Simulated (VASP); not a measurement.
# Band-edge properties of BiB, part 2 of 3

Aim: the gap of BiB, the masses at its band edges and their response to strain. The cell is generated by rule, not measured, and may not be a known phase.

VASP 6.6.1, plane waves and PAW; the level of theory is named at each step.

So far. Step 3 (Bands on a dense mesh): At 4.0 GPa the cell is away from the equilibrium volume of this level: left free, it would expand.

The structure was built from a prototype and need not be the compound's stable phase.

## Step 4: Bands with spin-orbit coupling

This step: PBE, spin-orbit coupling; plane waves and PAW (B, Bi_d); invented cell (VASP 6.6.1).

Spin-orbit coupling can split and shift the band edges, more so for heavy elements, so the bands are solved again with spinors.

INCAR reads:

```
SYSTEM = BiB
PREC = Accurate
ENCUT = 420
EDIFF = 1E-06
NELM = 100
ISMEAR = 0
SIGMA = 0.02
LREAL = .FALSE.
ALGO = Normal
GGA = PE
LNONCOLLINEAR = .TRUE.
MAGMOM = 0 0 0 0 0 0
NBANDS = 30
GGA_COMPAT = .FALSE.
LASPH = .TRUE.
LSORBIT = .TRUE.
LORBIT = 11
LWAVE = .FALSE.
LCHARG = .FALSE.
KPAR = 4
ISIF = 2
```

POSCAR reads:

```
BiB
1.0
    0.0000000000      2.6000000000      2.6000000000
    2.6000000000      0.0000000000      2.6000000000
    2.6000000000      2.6000000000      0.0000000000
B Bi
1 1
Direct
    0.0000000000      0.0000000000      0.0000000000
    0.5000000000      0.5000000000      0.5000000000
```

KPOINTS reads:

```
Automatic mesh
0
Gamma
10 10 10
0 0 0
```

KPOINTS_OPT reads:

```
Line mode
16
Line-mode
Reciprocal
  0.00000000   0.00000000   0.00000000 GAMMA
  0.50000000   0.00000000   0.50000000 X

  0.50000000   0.00000000   0.50000000 X
  0.50000000   0.25000000   0.75000000 W

  0.50000000   0.25000000   0.75000000 W
  0.37500000   0.37500000   0.75000000 K

  0.37500000   0.37500000   0.75000000 K
  0.00000000   0.00000000   0.00000000 GAMMA

  0.00000000   0.00000000   0.00000000 GAMMA
  0.50000000   0.50000000   0.50000000 L

  0.50000000   0.50000000   0.50000000 L
  0.62500000   0.25000000   0.62500000 U

  0.62500000   0.25000000   0.62500000 U
  0.50000000   0.25000000   0.75000000 W

  0.50000000   0.25000000   0.75000000 W
  0.50000000   0.50000000   0.50000000 L

  0.50000000   0.50000000   0.50000000 L
  0.37500000   0.37500000   0.75000000 K

  0.62500000   0.25000000   0.62500000 U
  0.50000000   0.00000000   0.50000000 X
```

The projector-augmented-wave data sets are B and Bi_d (PBE family, release 64).

Command:

```sh
mpirun -np 4 vasp_ncl
```

What it wrote:

```text
[... set-up lines as in an earlier step ...]
 entering main loop
       N       E                     dE             d eps       ncg     rms          rms(c)
DAV:   1     0.170483284376E+03    0.17048E+03   -0.80321E+03  2828   0.129E+03
DAV:   2     0.761264535377E+01   -0.16287E+03   -0.15656E+03  2832   0.382E+02
DAV:   3    -0.857933434858E+01   -0.16192E+02   -0.15838E+02  3464   0.126E+02
DAV:   4    -0.915092644911E+01   -0.57159E+00   -0.56914E+00  3370   0.244E+01
DAV:   5    -0.917564352049E+01   -0.24717E-01   -0.24714E-01  4048   0.487E+00    0.262E+00
DAV:   6    -0.884520812963E+01    0.33044E+00   -0.51659E-01  3788   0.659E+00    0.884E-01
DAV:   7    -0.884161870295E+01    0.35894E-02   -0.11389E-01  3426   0.179E+00    0.500E-01
DAV:   8    -0.884150975743E+01    0.10895E-03   -0.60334E-03  3770   0.103E+00    0.346E-01
DAV:   9    -0.884179397201E+01   -0.28421E-03   -0.62459E-04  3680   0.258E-01    0.765E-02
DAV:  10    -0.884157742902E+01    0.21654E-03   -0.45723E-04  3800   0.313E-01    0.221E-02
DAV:  11    -0.884157928821E+01   -0.18592E-05   -0.54805E-05  3266   0.613E-02    0.983E-03
DAV:  12    -0.884157850167E+01    0.78654E-06   -0.38581E-06  2942   0.164E-02
   1 F= -.88415785E+01 E0= -.88413007E+01  d E =-.555584E-03  mag=     0.0000     0.0000    -0.0000
 Start KPOINTS_OPT (optional k-point list driver)
k-point batch [1-47\160]
       N       E                     dE             ncg
DAV:   1     0.292035137822E+04   -0.20810E+05     2834
DAV:   2    -0.482284940635E+04   -0.77432E+04     2820
DAV:   3    -0.557168033079E+04   -0.74883E+03     3594
DAV:   4    -0.559653873681E+04   -0.24858E+02     3406
DAV:   5    -0.559747351114E+04   -0.93477E+00     4016
DAV:   6    -0.559749222508E+04   -0.18714E-01     3798
DAV:   7    -0.559749252912E+04   -0.30404E-03     4002
DAV:   8    -0.559749253447E+04   -0.53517E-05     3240
DAV:   9    -0.559749253470E+04   -0.22912E-06     2134
[...]
k-point batch [142-160\160]
       N       E                     dE             ncg
DAV:   1     0.168180120071E+05   -0.10778E+05     1146
DAV:   2     0.137069723848E+05   -0.31110E+04     1156
DAV:   3     0.134176854012E+05   -0.28929E+03     1404
DAV:   4     0.134080046939E+05   -0.96807E+01     1454
DAV:   5     0.134076598288E+05   -0.34487E+00     1646
DAV:   6     0.134076554196E+05   -0.44092E-02     1566
DAV:   7     0.134076553081E+05   -0.11144E-03     1664
DAV:   8     0.134076553065E+05   -0.16800E-05     1352
DAV:   9     0.134076553064E+05   -0.83684E-07      890
```

Wall time 84 s (4 MPI ranks of AMD EPYC 7R43, shared host); peak memory 1 GiB; 5.5 min of CPU time.

From OUTCAR (step 4):

```text
The static configuration has the point symmetry O_h .

 Found     47 irreducible k-points:

   k-points           NKPTS =     47   k-points in BZ     NKDIM =     47   number of bands    NBANDS=     30

   NELECT =      18.0000    total number of electrons

 E-fermi :   8.5932

 k-point     1 :       0.0000    0.0000    0.0000
  band No.  band energies     occupation
    ...
     10     -12.8720      1.00000
     11      -5.7661      1.00000
     12      -5.7661      1.00000
     13       7.7098      1.00000
     14       7.7098      1.00000
     15       8.7607      0.00000
     16       8.7607      0.00000
     17       8.7607      0.00000
     18       8.7607      0.00000
     19       9.0513      0.00000
    ...

 k-point     2 :       0.1000    0.0000    0.0000
  band No.  band energies     occupation
    ...
     12      -5.6056      1.00000
     13       6.7328      1.00000
     14       6.7328      1.00000
     15       8.1895      1.00000
     16       8.1895      1.00000
     17       8.7910      0.00000
     18       8.7910      0.00000
     19      10.2090      0.00000
     20      10.2090      0.00000
     21      13.4155      0.00000
    ...

  Total        1.0305499      1.0305499      1.0305499      0.0000000      0.0000000     -0.0000000
  in kB       46.9709730     46.9709730     46.9709730      0.0000000      0.0000000     -0.0000000
  external PRESSURE =      46.9709730 kB  Pullay stress =       0.0000000 kB

 POSITION                                       TOTAL-FORCE (eV/Angst)
 -----------------------------------------------------------------------------------
      0.00000      0.00000      0.00000        -0.000000      0.000000     -0.000000
      2.60000      2.60000      2.60000         0.000000     -0.000000      0.000000
 -----------------------------------------------------------------------------------
    total drift:                                0.000000      0.000000      0.000000

  FREE ENERGIE OF THE ION-ELECTRON SYSTEM (eV)
  ---------------------------------------------------
  free  energy   TOTEN  =        -8.8415785017 eV

  energy  without entropy=       -8.8410229174  energy(sigma->0) =       -8.84130071

 Spin-Orbit-Coupling matrix elements
 Ion:    1  E_soc:     -0.0000944
 Ion:    2  E_soc:     -1.4299953

 total charge
# of ion       s       p       d       tot
------------------------------------------
    1        0.755   0.845   0.000   1.600
    2        1.495   1.364   9.983  12.842
--------------------------------------------------
tot          2.250   2.210   9.983  14.442

 magnetization (x)
# of ion       s       p       d       tot
------------------------------------------
    1       -0.000   0.000   0.000  -0.000
    2        0.000   0.000   0.000   0.000
--------------------------------------------------
tot          0.000   0.000   0.000   0.000

 magnetization (y)
# of ion       s       p       d       tot
------------------------------------------
    1        0.000   0.000   0.000   0.000
    2       -0.000  -0.000   0.000  -0.000
--------------------------------------------------
tot         -0.000  -0.000   0.000  -0.000

 magnetization (z)
# of ion       s       p       d       tot
------------------------------------------
    1        0.000  -0.000   0.000   0.000
    2       -0.000   0.000  -0.000   0.000
--------------------------------------------------
tot         -0.000   0.000  -0.000   0.000

[... 7 parts as in an earlier step ...]

[... 5 further parts left out ...]
```

LASPH is switched on together with spin-orbit coupling, so the change from the scalar run holds both.

This step gave:

| Item | Value |
| --- | --- |
| SCF cycles | 12 |
| bands | 30 |
| irreducible k-points | 47 |
| free energy (TOTEN) | -8.842 eV |
| energy at zero smearing | -8.841 eV |
| Fermi energy | 8.593 eV |
| pressure | 4.697 GPa |

The spin moment in the PAW sphere vanishes on all atoms.

On-site spin-orbit energy by atom:

```csv
atom,on-site spin-orbit energy (eV)
B1,0.00
Bi2,-1.43
```

The electronic bands at the labelled points (eV, zero at the Fermi level; # counts the bands kept):

| point | #1 | #2 | #3 | #4 | #5 | #6 | #7 | #8 |
| --- | --- | --- | --- | --- | --- | --- | --- | --- |
| Γ | -0.88 | -0.88 | 0.17 | 0.17 | 0.17 | 0.17 | 0.46 | 0.46 |
| 0.47 of the way | -3.31 | -3.31 | -2.05 | -2.05 | -1.27 | -1.27 | 0.09 | 0.09 |
| X | -6.46 | -6.46 | -3.96 | -3.96 | -3.33 | -3.33 | -2.64 | -2.64 |
| 0.47 of the way | -6.21 | -6.21 | -5.40 | -5.40 | -3.62 | -3.62 | -0.76 | -0.76 |
| W | -6.40 | -6.40 | -5.34 | -5.34 | -4.69 | -4.69 | 2.17 | 2.17 |
| 0.53 of the way | -6.63 | -6.63 | -5.54 | -5.54 | -3.51 | -3.51 | 0.70 | 0.70 |
| K | -6.75 | -6.75 | -5.66 | -5.66 | -2.16 | -2.16 | -0.75 | -0.75 |
| 0.53 of the way | -4.86 | -4.86 | -2.29 | -2.29 | 1.19 | 1.19 | 2.34 | 2.34 |
| Γ | -0.88 | -0.88 | 0.17 | 0.17 | 0.17 | 0.17 | 0.46 | 0.46 |
| 0.53 of the way | -5.21 | -5.21 | -0.17 | -0.17 | 0.43 | 0.43 | 2.56 | 2.56 |
| L | -8.57 | -8.57 | 0.85 | 0.85 | 1.01 | 1.01 | 1.09 | 1.09 |
| 0.47 of the way | -8.11 | -8.11 | -2.54 | -2.54 | -0.67 | -0.67 | 0.59 | 0.59 |
| U | -6.75 | -6.75 | -5.66 | -5.66 | -2.16 | -2.16 | -0.75 | -0.75 |
| 0.47 of the way | -6.63 | -6.63 | -5.54 | -5.54 | -3.51 | -3.51 | 0.70 | 0.70 |
| W | -6.40 | -6.40 | -5.34 | -5.34 | -4.69 | -4.69 | 2.17 | 2.17 |
| 0.53 of the way | -7.96 | -7.96 | -2.73 | -2.73 | -1.97 | -1.97 | 1.86 | 1.86 |
| L | -8.57 | -8.57 | 0.85 | 0.85 | 1.01 | 1.01 | 1.09 | 1.09 |
| 0.47 of the way | -8.11 | -8.11 | -2.54 | -2.54 | -0.67 | -0.67 | 0.59 | 0.59 |
| K | -6.75 | -6.75 | -5.66 | -5.66 | -2.16 | -2.16 | -0.75 | -0.75 |
| jump to U | -6.75 | -6.75 | -5.66 | -5.66 | -2.16 | -2.16 | -0.75 | -0.75 |
| 0.47 of the way | -6.30 | -6.30 | -5.33 | -5.33 | -2.79 | -2.79 | -1.75 | -1.75 |
| X | -6.46 | -6.46 | -3.96 | -3.96 | -3.33 | -3.33 | -2.64 | -2.64 |

Of the projections kept (B, Bi), the largest for each band there; the rest of the weight can lie on other orbitals:

| point | #1 | #2 | #3 | #4 | #5 | #6 | #7 | #8 |
| --- | --- | --- | --- | --- | --- | --- | --- | --- |
| Γ | Bi 0.55 | Bi 0.55 | B 0.66 | B 0.66 | B 0.66 | B 0.66 | B 0.59 | B 0.59 |
| X | Bi 0.70 | Bi 0.70 | B 0.69 | B 0.69 | Bi 0.61 | Bi 0.61 | Bi 0.55 | Bi 0.55 |
| W | B 0.67 | B 0.67 | Bi 0.63 | Bi 0.63 | Bi 0.65 | Bi 0.65 | B 0.76 | B 0.76 |
| K | B 0.61 | B 0.61 | Bi 0.65 | Bi 0.65 | Bi 0.58 | Bi 0.58 | B 0.53 | B 0.53 |
| Γ | Bi 0.55 | Bi 0.55 | B 0.66 | B 0.66 | B 0.66 | B 0.66 | B 0.59 | B 0.59 |
| L | B 0.57 | B 0.57 | Bi 0.93 | Bi 0.93 | B 0.83 | B 0.83 | B 0.84 | B 0.84 |

## Step 5: Orbitals for bands with HSE06

This step: PBE; plane waves and PAW (B, Bi_d); invented cell (VASP 6.6.1).

The hybrid starts from PBE orbitals, which saves many expensive cycles.

INCAR reads:

```
SYSTEM = BiB
PREC = Accurate
ENCUT = 420
EDIFF = 1E-05
NELM = 100
ISMEAR = 0
SIGMA = 0.02
LREAL = .FALSE.
ALGO = Normal
GGA = PE
NBANDS = 15
LORBIT = 11
LWAVE = .TRUE.
LCHARG = .FALSE.
KPAR = 4
```

POSCAR is that of step 4.

KPOINTS reads:

```
Automatic mesh
0
Gamma
6 6 6
0 0 0
```

Command:

```sh
mpirun -np 4 vasp_std
```

What it wrote:

```text
[... set-up lines as in an earlier step ...]
 entering main loop
       N       E                     dE             d eps       ncg     rms          rms(c)
DAV:   1     0.111804479345E+03    0.11180E+03   -0.88024E+03   480   0.129E+03
DAV:   2    -0.172100449706E+01   -0.11353E+03   -0.10991E+03   543   0.310E+02
DAV:   3    -0.838886153684E+01   -0.66679E+01   -0.66052E+01   578   0.764E+01
DAV:   4    -0.853499376367E+01   -0.14613E+00   -0.14610E+00   601   0.124E+01
DAV:   5    -0.854069889372E+01   -0.57051E-02   -0.57051E-02   645   0.222E+00    0.287E+00
DAV:   6    -0.814724023920E+01    0.39346E+00   -0.84732E-01   633   0.749E+00    0.910E-01
DAV:   7    -0.814390228550E+01    0.33380E-02   -0.99909E-02   571   0.167E+00    0.479E-01
DAV:   8    -0.814404460106E+01   -0.14232E-03   -0.54996E-03   606   0.102E+00    0.564E-02
DAV:   9    -0.814393514098E+01    0.10946E-03   -0.31429E-04   675   0.258E-01    0.315E-02
DAV:  10    -0.814392179608E+01    0.13345E-04   -0.10159E-04   649   0.130E-01    0.113E-02
DAV:  11    -0.814392241083E+01   -0.61475E-06   -0.10381E-05   359   0.380E-02
   1 F= -.81439224E+01 E0= -.81435096E+01  d E =-.825558E-03
 writing wavefunctions
```

The job ended after 3.2 s (4 MPI ranks; peak memory 0.48 GiB).

Parts of OUTCAR (step 5):

```text
   k-points           NKPTS =     16   k-points in BZ     NKDIM =     16   number of bands    NBANDS=     15

   NELECT =      18.0000    total number of electrons

 E-fermi :   8.6465

 k-point     1 :       0.0000    0.0000    0.0000
  band No.  band energies     occupation
    ...
      5     -14.1663      2.00000
      6      -5.7970      2.00000
      7       8.5370      2.00000
      8       8.5370      2.00000
      9       8.5370      2.00000
     10       9.0636      0.00000
     11      15.4848      0.00000
     12      15.4848      0.00000
     13      15.4848      0.00000
     14      17.1836      0.00000
    ...

  Total        0.9461167      0.9461167      0.9461167      0.0000000      0.0000000      0.0000000
  in kB       43.1226310     43.1226310     43.1226310      0.0000000      0.0000000      0.0000000
  external PRESSURE =      43.1226310 kB  Pullay stress =       0.0000000 kB

  FREE ENERGIE OF THE ION-ELECTRON SYSTEM (eV)
  ---------------------------------------------------
  free  energy   TOTEN  =        -8.1439224108 eV

  energy  without entropy=       -8.1430968528  energy(sigma->0) =       -8.14350963

[... 7 parts as in an earlier step ...]

[... 10 further parts left out ...]
```

The k-mesh is coarse for a metal.

Numbers from this step:

* SCF cycles: 11
* bands: 15
* irreducible k-points: 16
* free energy (TOTEN): -8.144 eV
* energy at zero smearing: -8.144 eV
* Fermi energy: 8.646 eV
* pressure: 4.312 GPa

The run ends at a pressure of 4.31 GPa.

[end of part 2 of 3]

[Lines on the potential files, build, host, timing and source positions are cut from VASP's logs without a mark.]

[Logs are printed without paths, hosts, clocks, repeated set-up lines and the standing remarks that a program may print on its own settings, such as how far it seeks lower states.]

[Hosts, paths, dates, database ids (printed as entryN), source tags and the programs' standing remarks are cut or masked in the printed files.]

[In band tables of VASP the shares of atoms and orbitals are scaled to a sum of 1 inside the atoms' spheres.]
